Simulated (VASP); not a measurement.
# LiB9N9 in VASP: single point with PBE

Aim: the single point of LiB9N9 with PBE.

Program: VASP 6.6.1. These are calculated values, not measurements. Logs are shortened: lines on timing, memory, paths and dates and some standing lists are left out, and cuts for length are marked.

## (1) The cell of the first run

The cell holds a slab with vacuum, 19 atoms: a = 7.530 Å, b = 7.530 Å, c = 11.000 Å, α = 90.00°, β = 90.00°, γ = 120.00°.

## (2) Single point, PBE, collinear spin

INCAR

```
SYSTEM = LiB9N9
PREC = Accurate
ENCUT = 520
EDIFF = 1E-6
ISMEAR = 0
SIGMA = 0.02
LREAL = Auto
LASPH = .TRUE.
NELM = 150
ALGO = Normal
ISIF = 2
LWAVE = .FALSE.
LCHARG = .TRUE.
ISPIN = 2
MAGMOM = 0 0 0 0 0 0 0 0 0 0 0 0 0 0 0 0 0 0 0.46
LORBIT = 11
GGA = PE
LELF = .TRUE.
LVHAR = .TRUE.
NBANDS = 56
```

KPOINTS

```
Automatic mesh
0
G
  2 2 1
  0 0 0
```

POSCAR

```
LiB9N9
1.0
    7.5300000000      0.0000000000      0.0000000000
   -3.7650000000      6.5211710000      0.0000000000
    0.0000000000      0.0000000000     11.0000000000
B N Li
9 9 1
Direct
   -0.0036367525     -0.0053760283      0.0811709091
   -0.0036321865      0.3279289870      0.0810350909
   -0.0037475957      0.6612232680      0.0813207273
    0.3297658336     -0.0052749729      0.0813069091
    0.3297375685      0.3279651768      0.0812553636
    0.3297754968      0.6612240348      0.0812557273
    0.6630683145     -0.0053757216      0.0813016364
    0.6630341567      0.3279657902      0.0812268182
    0.6630327628      0.6612591512      0.0810441818
    0.2185991809      0.1057311639      0.0812704545
    0.2186041994      0.4390578011      0.0812222727
    0.2185925765      0.7723838249      0.0814310909
    0.5519383575      0.1057311639      0.0812885455
    0.5519354409      0.4390642417      0.0812485455
    0.5519408893      0.7723933324      0.0812414545
    0.8852645166      0.1057231899      0.0812193636
    0.8852593684      0.4390576478      0.0812276364
    0.8852569173      0.7723927190      0.0812216364
    0.2333965033      0.7952015060      0.4440755455
```

Potentials or basis: VASP PAW PBE potentials, release 64 (B, N, Li_sv).

Run with:

```sh
$ cat potpaw_PBE.64/B/POTCAR potpaw_PBE.64/N/POTCAR potpaw_PBE.64/Li_sv/POTCAR > POTCAR
$ mpirun -np 1 vasp_std > vasp.out
```

OUTCAR:

```text
SYSTEM = LiB9N9
   PREC = Accurate
   ENCUT = 520
   EDIFF = 1E-6
   ISMEAR = 0
   LREAL = Auto
   LASPH = .TRUE.
   NELM = 150
   ISIF = 2
   ISPIN = 2
   LORBIT = 11
   GGA = PE

 ion  position               nearest neighbor table
   1  0.996  0.995  0.081-  16 1.45  18 1.45  10 1.45
   2  0.996  0.328  0.081-  16 1.45  11 1.45  17 1.45
   3  0.996  0.661  0.081-  18 1.45  17 1.45  12 1.45
   4  0.330  0.995  0.081-  13 1.45  10 1.45  12 1.45
   5  0.330  0.328  0.081-  14 1.45  11 1.45  10 1.45
   6  0.330  0.661  0.081-  15 1.45  11 1.45  12 1.45
[... 10 lines left out ...]
  17  0.885  0.439  0.081-   3 1.45   8 1.45   2 1.45
  18  0.885  0.772  0.081-   3 1.45   9 1.45   1 1.45
  19  0.233  0.795  0.444-

  LATTYP: Found a hexagonal cell.
 ALAT       =     7.5300000000
 C/A-ratio  =     1.4608233732

  Lattice vectors:

 A1 = (   7.5300000000,   0.0000000000,   0.0000000000)
 A2 = (  -3.7650000000,   6.5211710000,   0.0000000000)
 A3 = (   0.0000000000,   0.0000000000,  11.0000000000)

Analysis of symmetry for initial positions (statically):
=====================================================================
 Subroutine PRICEL returns:
 Original cell was already a primitive cell.

 Routine SETGRP: Setting up the symmetry group for a
 hexagonal supercell.

 Subroutine GETGRP returns: Found  1 space group operations
 (whereof  1 operations were pure point group operations)
 out of a pool of 24 trial point group operations.

The static configuration has the point symmetry C_1 .

Analysis of symmetry for dynamics (positions and initial velocities):
=====================================================================
 Subroutine PRICEL returns:
 Original cell was already a primitive cell.

 Routine SETGRP: Setting up the symmetry group for a
 hexagonal supercell.

 Subroutine GETGRP returns: Found  1 space group operations
 (whereof  1 operations were pure point group operations)
 out of a pool of 24 trial point group operations.

The dynamic configuration has the point symmetry C_1 .

Analysis of structural, dynamic, and magnetic symmetry:
=====================================================================
 Subroutine PRICEL returns:
 Original cell was already a primitive cell.

 Routine SETGRP: Setting up the symmetry group for a
 hexagonal supercell.

 Subroutine GETGRP returns: Found  1 space group operations
 (whereof  1 operations were pure point group operations)
 out of a pool of 24 trial point group operations.

The overall configuration has the point symmetry C_1 .

 Subroutine INISYM returns: Found  1 space group operations
 (whereof  1 operations are pure point group operations),
 and found     1 'primitive' translations

----------------------------------------------------------------------------------------

                                     Primitive cell

  volume of cell :     540.1486

  direct lattice vectors                    reciprocal lattice vectors
     7.530000000  0.000000000  0.000000000     0.132802125  0.076673346  0.000000000
    -3.765000000  6.521171000  0.000000000     0.000000000  0.153346692  0.000000000
     0.000000000  0.000000000 11.000000000     0.000000000  0.000000000  0.090909091

  length of vectors
     7.530000000  7.529999748 11.000000000     0.153346687  0.153346692  0.090909091

  position of ions in fractional coordinates (direct lattice)
     0.996363247  0.994623972  0.081170909
     0.996367814  0.327928987  0.081035091
     0.996252404  0.661223268  0.081320727
     0.329765834  0.994725027  0.081306909
     0.329737569  0.327965177  0.081255364
     0.329775497  0.661224035  0.081255727
[... 11 lines left out ...]
     0.885256917  0.772392719  0.081221636
     0.233396503  0.795201506  0.444075545

  ion indices of the primitive-cell ions
   primitive index   ion index
                 1           1
                 2           2
                 3           3
                 4           4
                 5           5
                 6           6
[... 11 lines left out ...]
                18          18
                19          19

----------------------------------------------------------------------------------------

 KPOINTS: Automatic mesh

Automatic generation of k-mesh.
 Grid dimensions read from file:
 generate k-points for:    2    2    1

 Generating k-lattice:

  Cartesian coordinates                     Fractional coordinates (reciprocal lattice)
     0.066401062  0.038336673  0.000000000     0.500000000  0.000000000  0.000000000
     0.000000000  0.076673346  0.000000000     0.000000000  0.500000000  0.000000000
     0.000000000  0.000000000  0.090909091     0.000000000  0.000000000  1.000000000

  Length of vectors
     0.076673343  0.076673346  0.090909091

  Shift w.r.t. Gamma in fractional coordinates (k-lattice)
     0.000000000  0.000000000  0.000000000

 Subroutine IBZKPT returns following result:
 ===========================================

 Found      4 irreducible k-points:

 Following reciprocal coordinates:
            Coordinates               Weight
  0.000000  0.000000  0.000000      1.000000
  0.500000 -0.000000  0.000000      1.000000
  0.000000  0.500000  0.000000      1.000000
  0.500000  0.500000  0.000000      1.000000
   k-points           NKPTS =      4   k-points in BZ     NKDIM =      4   number of bands    NBANDS=     56
   number of dos      NEDOS =    301   number of ions     NIONS =     19
   total plane-waves  NPLWV = 263424
   dimension x,y,z NGX =    56 NGY =   56 NGZ =   84
   dimension x,y,z NGXF=   112 NGYF=  112 NGZF=  168
   ions per type =               9   9   1
   NGX,Y,Z   is equivalent  to a cutoff of  12.36, 12.36, 12.70 a.u.
   NGXF,Y,Z  is equivalent  to a cutoff of  24.73, 24.73, 25.39 a.u.
 SYSTEM =  LiB9N9
   PREC   = accura    normal or accurate (medium, high low for compatibility)
   ISTART =      0    job   : 0-new  1-cont  2-samecut
   ICHARG =      2    charge: 1-file 2-atom 10-const
   ISPIN  =      2    spin polarized calculation?
   LNONCOLLINEAR =      F non collinear calculations
   LSORBIT =      F    spin-orbit coupling
   LASPH  =      T    aspherical Exc in radial PAW
   ENCUT  =  520.0 eV  38.22 Ry    6.18 a.u.  14.00 14.00 20.45*2*pi/ulx,y,z
   NELM   =    150;   NELMIN=  2; NELMDL= -5     # of ELM steps
   EDIFF  = 0.1E-05   stopping-criterion for ELM
   LREAL  =      T    real-space projection
   EDIFFG = 0.1E-04   stopping-criterion for IOM
   NSW    =      0    number of steps for IOM
   IBRION =     -1    ionic relax: 0-MD 1-quasi-New 2-CG
   NFREE  =      0    steps in history (QN), initial steepest desc. (CG)
   ISIF   =      2    stress and relaxation
   ISYM   =      2    0-nonsym 1-usesym 2-fastsym
   POTIM  = 0.5000    time-step for ionic-motion
   TEBEG  =    0.0;   TEEND  =   0.0 temperature during run
   PSTRESS=    0.0 pullay stress
   NELECT =      75.0000    total number of electrons
   NUPDOWN=      -1.0000    fix difference up-down
   EMIN   =  10.00;   EMAX   =-10.00  energy-range for DOS
   EFERMI =   0.00;   METHOD = LEGACY
   ISMEAR =     0;   SIGMA  =   0.02  broadening in eV -4-tet -1-fermi 0-gaus
   EFERMI_NEDOS =   21; number of points for ismear=-14 and -15
   IALGO  =     38    algorithm
   IMIX   =      4    mixing-type and parameters
     AMIX     =   0.40;   BMIX     =  1.00
     AMIX_MAG =   1.60;   BMIX_MAG =  1.00
  volume/ion in A,a.u.               =      28.43       191.85
  Fermi-wavevector in a.u.,A,eV,Ry     =   0.847730  1.601977  9.777772  0.718646
  Thomas-Fermi vector in A             =   1.963282
   LORBIT       =     11    0 simple, 1 ext, 2 COOP (PROOUT), +10 PAW based schemes
   GGA     = PE    functional components
   LHFCALC =     F    Hartree Fock is set to
   AEXX    =    0.0000 exact exchange contribution
   IVDW    =     0    specifies the selected vdW correction
   LEPSILON=     F    determine dielectric tensor
   LRPA    =     F    only Hartree local field effects (RPA)
 spin polarized calculation
 Gauss-broadening in eV      SIGMA  =   0.02
  energy-cutoff  :      520.00
  volume of cell :      540.15
 maximum number of plane-waves:     14526
   NGX = 29   NGY = 29   NGZ = 41

 number of electron      75.0000012 magnetization       0.9999966

 Free energy of the ion-electron system (eV)
  ---------------------------------------------------
  ext. energy  EPLUGINS =         0.00000000
  ---------------------------------------------------
  free energy    TOTEN  =      -158.74106733 eV

  energy without entropy =     -158.74106733  energy(sigma->0) =     -158.74106733

 E-fermi :  -0.3388     XC(G=0):  -4.3531

 val. band max:       -0.4395093976   @ k =   0.5000  -0.0000   0.0000
 cond. band min:       0.6374039829   @ k =   0.0000   0.0000   0.0000
 fundamental gap:      1.0769133805
 Fermi energy:        -0.3388428319

 spin component 1

 k-point     1 :       0.0000    0.0000    0.0000
  band No.  band energies     occupation
      1     -49.0576      1.00000
      2     -20.7804      1.00000
      3     -18.8557      1.00000
      4     -18.8491      1.00000
      5     -18.8491      1.00000
      6     -18.8477      1.00000
[... 41 lines left out ...]
     48       3.8436      0.00000
     49       3.8470      0.00000
[... 154 lines left out ...]
     48       2.9256      0.00000
     49       3.3633      0.00000
 Fermi energy:        -0.3388428319

 spin component 2

 k-point     1 :       0.0000    0.0000    0.0000
  band No.  band energies     occupation
      1     -48.8339      1.00000
      2     -20.7788      1.00000
      3     -18.8516      1.00000
      4     -18.8476      1.00000
      5     -18.8476      1.00000
      6     -18.8466      1.00000
[... 41 lines left out ...]
     48       3.8684      0.00000
     49       4.0245      0.00000
[... 154 lines left out ...]
     48       3.4818      0.00000
     49       3.7881      0.00000
 [bands above 49 left out]

------------------------ aborting loop because EDIFF is reached ----------------------------------------

  FORCE on cell =-STRESS in cart. coord.  units (eV):
  Direction    XX          YY          ZZ          XY          YZ          ZX
  --------------------------------------------------------------------------------------
  -------------------------------------------------------------------------------------
  Total        1.0770926      1.0749238     -0.3429646      0.0003975     -0.0001722     -0.0009101
  in kB        3.1948492      3.1884162     -1.0172942      0.0011789     -0.0005106     -0.0026995
  external PRESSURE =       1.7886571 kB  Pullay stress =       0.0000000 kB

 VOLUME and BASIS-vectors are now :
 -----------------------------------------------------------------------------
  energy-cutoff  :      520.00
  volume of cell :      540.15
      direct lattice vectors                 reciprocal lattice vectors
     7.530000000  0.000000000  0.000000000     0.132802125  0.076673346  0.000000000
    -3.765000000  6.521171000  0.000000000     0.000000000  0.153346692  0.000000000
     0.000000000  0.000000000 11.000000000     0.000000000  0.000000000  0.090909091

 POSITION                                       TOTAL-FORCE (eV/Angst)
 -----------------------------------------------------------------------------------
      3.75786      6.48611      0.89288         0.000113      0.000392      0.009257
      6.26800      2.13848      0.89139         0.001029      0.001095      0.029345
      5.01228      4.31195      0.89453         0.006410      0.001394     -0.011192
     -1.26200      6.48677      0.89438         0.001839     -0.003617     -0.001306
      1.24814      2.13872      0.89381        -0.001035     -0.000853     -0.002247
     -0.00630      4.31196      0.89381        -0.006132      0.001544     -0.000025
[... 11 lines left out ...]
      3.75793      5.03690      0.89344        -0.000301      0.000138     -0.006526
     -1.23646      5.18565      4.88483        -0.002241     -0.001481      0.000492
 -----------------------------------------------------------------------------------
    total drift:                               -0.005038     -0.002220      0.001960

  FREE ENERGIE OF THE ION-ELECTRON SYSTEM (eV)
  ---------------------------------------------------
  free  energy   TOTEN  =      -158.7410673256 eV

  energy  without entropy=     -158.7410673256  energy(sigma->0) =     -158.74106733

 total charge

# of ion       s       p       d       tot
------------------------------------------
    1        0.741   1.418   0.000   2.159
    2        0.741   1.417   0.000   2.159
    3        0.741   1.418   0.000   2.159
    4        0.741   1.418   0.000   2.159
    5        0.741   1.418   0.000   2.159
    6        0.741   1.418   0.000   2.159
[... 11 lines left out ...]
   18        1.224   2.789   0.000   4.014
   19        2.036   0.000   0.000   2.036
--------------------------------------------------
tot         19.725  37.861   0.000  57.586

 magnetization (x)

# of ion       s       p       d       tot
------------------------------------------
    1       -0.000  -0.000   0.000  -0.000
    2       -0.000  -0.000   0.000  -0.000
    3        0.000   0.000   0.000   0.000
    4        0.000   0.000   0.000   0.000
    5       -0.000   0.000   0.000  -0.000
    6        0.000   0.000   0.000   0.000
[... 11 lines left out ...]
   18        0.000   0.000   0.000   0.000
   19        0.056   0.000   0.000   0.056
--------------------------------------------------
tot          0.058   0.005   0.000   0.063
```

It took 7.2 min on 1 thread of AMD EPYC 9R45 (Zen 5), shared host; peak memory 0.79 GiB.

Results:

```yaml
Free_energy: -158.7411 eV
Largest_force: 0.029 eV/Å
Band_gap_on_the_k_mesh: 1.08 eV (least direct gap 1.32 eV)
Net_moment: 1.00 μB per cell
Site_moments: B -0.00, +0.00 (each value once); N +0.00; Li +0.06 μB
Valence_electrons_inside_the_program's_atomic_spheres: B 2.16; N 4.01; Li 2.04
```

Forces in eV/Å, atoms in the order of the input:
```
B    0.000  0.000  0.009
B    0.001  0.001  0.029
B    0.006  0.001 -0.011
B    0.002 -0.004 -0.001
B   -0.001 -0.001 -0.002
B   -0.006  0.002  0.000
B   -0.002  0.001 -0.009
B    0.000  0.000  0.002
B    0.000 -0.001  0.026
N    0.000  0.001 -0.001
N    0.001 -0.002 -0.009
N    0.001  0.002  0.000
N    0.000  0.001  0.003
N    0.000 -0.001 -0.009
N    0.001  0.000 -0.005
N    0.000  0.002 -0.011
N   -0.001 -0.002 -0.006
N    0.000  0.000 -0.007
Li  -0.002 -0.001  0.000
```

Caveat: the k points lie up to 0.48 Å⁻¹ apart; the cutoff is under 1.25 times the usual one of these potentials, so pressure, stress and relaxed cells hold a basis-set (Pulay) error; there is no dipole correction, which matters where the two faces differ.
